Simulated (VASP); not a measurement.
Method: PBE GGA, VASP's PBE PAW potentials (set 64) (plane waves; VASP).

VASP input:

POSCAR:
```
TiSe2
1.0
  1.7700000000  -3.0657300000   0.0000000000
  1.7700000000   3.0657300000   0.0000000000
  0.0000000000   0.0000000000   6.0100000000
Ti Se
1 2
Cart
  0.0000000000   0.0000000000   0.0000000000
  1.7700000000   1.0219120438   1.5325500000
  1.7700000000  -1.0219120438   4.4774500000
```

### INCAR
```
SYSTEM = TiSe2
PREC = Accurate; ENCUT = 400; LREAL = .FALSE.
LASPH = .TRUE.
EDIFF = 1E-6; NELM = 100; ALGO = Normal
LMAXMIX = 4
ISMEAR = 1; SIGMA = 0.1
GGA = PE
ISIF = 2
LWAVE = .FALSE.; LCHARG = .FALSE.
```

File KPOINTS:
```
Automatic
0
Gamma
 9 9 5
```

POTCAR, in this order: Ti_sv Se (PBE.64 set). Program: vasp_std.

The run wrote:

OUTCAR:
```
 ion  position               nearest neighbor table
   1  0.000  0.000  0.000-   2 2.55   3 2.55   3 2.55   2 2.55   3 2.55   2 2.55
   2  0.333  0.667  0.255-   1 2.55   1 2.55   1 2.55
   3  0.667  0.333  0.745-   1 2.55   1 2.55   1 2.55
  LATTYP: Found a hexagonal cell.
 ALAT       =     3.5400000611
 C/A-ratio  =     1.6977400837
 Subroutine PRICEL returns:
 Original cell was already a primitive cell.
 Subroutine GETGRP returns: Found 12 space group operations
The static configuration has the point symmetry D_3d.
The dynamic configuration has the point symmetry D_3d.
 Subroutine INISYM returns: Found 12 space group operations
 Subroutine IBZKPT returns following result:
 Found     50 irreducible k-points:

 Following reciprocal coordinates:
            Coordinates               Weight
  0.000000  0.000000  0.000000      1.000000
  0.111111  0.000000  0.000000      6.000000
  0.222222  0.000000  0.000000      6.000000
  0.333333  0.000000  0.000000      6.000000
  0.444444  0.000000  0.000000      6.000000
  0.111111  0.111111  0.000000      6.000000
  0.222222  0.111111  0.000000     12.000000
  0.333333  0.111111  0.000000     12.000000
  0.444444  0.111111  0.000000      6.000000
  0.222222  0.222222  0.000000      6.000000
  0.333333  0.222222  0.000000     12.000000
  0.333333  0.333333  0.000000      2.000000
  0.000000  0.000000  0.200000      2.000000
  0.111111  0.000000  0.200000      6.000000
  0.000000  0.111111  0.200000      6.000000
  0.222222  0.000000  0.200000      6.000000
  0.000000  0.222222  0.200000      6.000000
  0.333333  0.000000  0.200000      6.000000
  0.000000  0.333333  0.200000      6.000000
  0.444444  0.000000  0.200000      6.000000
  0.000000  0.444444  0.200000      6.000000
  0.111111  0.111111  0.200000     12.000000
  0.222222  0.111111  0.200000     12.000000
 -0.111111  0.333333  0.200000     12.000000
  0.333333  0.111111  0.200000     12.000000
 -0.111111  0.444444  0.200000     12.000000
  0.444444  0.111111  0.200000     12.000000
  0.222222  0.222222  0.200000     12.000000
  0.333333  0.222222  0.200000     12.000000
 -0.222222 -0.444444  0.200000     12.000000
  0.333333  0.333333  0.200000      4.000000
  0.000000  0.000000  0.400000      2.000000
  0.111111  0.000000  0.400000      6.000000
  0.000000  0.111111  0.400000      6.000000
  0.222222  0.000000  0.400000      6.000000
  0.000000  0.222222  0.400000      6.000000
  0.333333  0.000000  0.400000      6.000000
  0.000000  0.333333  0.400000      6.000000
  0.444444  0.000000  0.400000      6.000000
  0.000000  0.444444  0.400000      6.000000
   k-points           NKPTS =     50   k-points in BZ     NKDIM =     50   number of bands    NBANDS=     16
   number of dos      NEDOS =    301   number of ions     NIONS =      3
   total plane-waves  NPLWV =  23040
   dimension x,y,z NGX =    24 NGY =   24 NGZ =   40
   dimension x,y,z NGXF=    48 NGYF=   48 NGZF=   80
   ions per type =               1   2
   PREC   = accura    normal or accurate (medium, high low for compatibility)
   ISTART =      0    job   : 0-new  1-cont  2-samecut
   ICHARG =      2    charge: 1-file 2-atom 10-const
   ISPIN  =      1    spin polarized calculation?
   LNONCOLLINEAR =      F non collinear calculations
   LSORBIT =      F    spin-orbit coupling
   INIWAV =      1    electr: 0-lowe 1-rand  2-diag
   ENCUT  =  400.0 eV  29.40 Ry    5.42 a.u.   5.77  5.77  9.80*2*pi/ulx,y,z
   NELM   =    100;   NELMIN=  2; NELMDL= -5     # of ELM steps
   EDIFF  = 0.1E-05   stopping-criterion for ELM
   LREAL  =      F    real-space projection
...
```

### OSZICAR
```
       N       E                     dE             d eps       ncg     rms          rms(c)
DAV:   1     0.173197697385E+03    0.17320E+03   -0.10119E+04  1600   0.121E+03
DAV:   2    -0.566348248703E+01   -0.17886E+03   -0.17699E+03  1824   0.332E+02
DAV:   3    -0.208658290647E+02   -0.15202E+02   -0.14839E+02  2456   0.915E+01
DAV:   4    -0.212412772055E+02   -0.37545E+00   -0.37532E+00  1968   0.146E+01
DAV:   5    -0.212595578723E+02   -0.18281E-01   -0.18280E-01  2496   0.251E+00    0.125E+01
DAV:   6    -0.198657745597E+02    0.13938E+01   -0.47606E+01  2152   0.489E+01    0.116E+01
DAV:   7    -0.184958910461E+02    0.13699E+01   -0.30965E+01  2264   0.360E+01    0.503E+00
DAV:   8    -0.182365360773E+02    0.25935E+00   -0.44207E+00  1992   0.153E+01    0.224E+00
DAV:   9    -0.181757121832E+02    0.60824E-01   -0.51684E-01  2000   0.525E+00    0.448E-01
DAV:  10    -0.181771068015E+02   -0.13946E-02   -0.28489E-02  1984   0.130E+00    0.252E-01
DAV:  11    -0.181775982655E+02   -0.49146E-03   -0.24744E-02  2328   0.989E-01    0.224E-01
DAV:  12    -0.181766195746E+02    0.97869E-03   -0.59224E-03  2208   0.501E-01    0.436E-02
DAV:  13    -0.181766355906E+02   -0.16016E-04   -0.76331E-05  1736   0.734E-02    0.293E-02
DAV:  14    -0.181766190494E+02    0.16541E-04   -0.97110E-05  2456   0.619E-02    0.597E-03
DAV:  15    -0.181766196248E+02   -0.57536E-06   -0.22231E-06  1632   0.121E-02
   1 F= -.18176620E+02 E0= -.18176459E+02  d E =-.482889E-03
```

### OUTCAR
```
------------------------ aborting loop because EDIFF is reached ----------------------------------------
  FORCE on cell =-STRESS in cart. coord.  units (eV):
  Direction    XX          YY          ZZ          XY          YZ          ZX
  --------------------------------------------------------------------------------------
  Total        0.3088153      0.3088153      0.8136364      0.0000000     -0.0000000      0.0000000
  in kB        7.5857370      7.5857374     19.9861583      0.0000000     -0.0000000      0.0000000
  external PRESSURE =      11.7192109 kB  Pullay stress =       0.0000000 kB
  volume of cell :       65.22
      direct lattice vectors                 reciprocal lattice vectors
     1.770000000 -3.065730000  0.000000000     0.282485876 -0.163093293  0.000000000
     1.770000000  3.065730000  0.000000000     0.282485876  0.163093293  0.000000000
     0.000000000  0.000000000  6.010000000     0.000000000  0.000000000  0.166389351
  FREE ENERGIE OF THE ION-ELECTRON SYSTEM (eV)
  ---------------------------------------------------
  free  energy   TOTEN  =       -18.1766196248 eV

  energy  without entropy=      -18.1761367362  energy(sigma->0) =      -18.17645866
```
(Selected blocks of OUTCAR.)

The compound is TiSe2 in the 1T layered structure. The cell was not relaxed at this level.
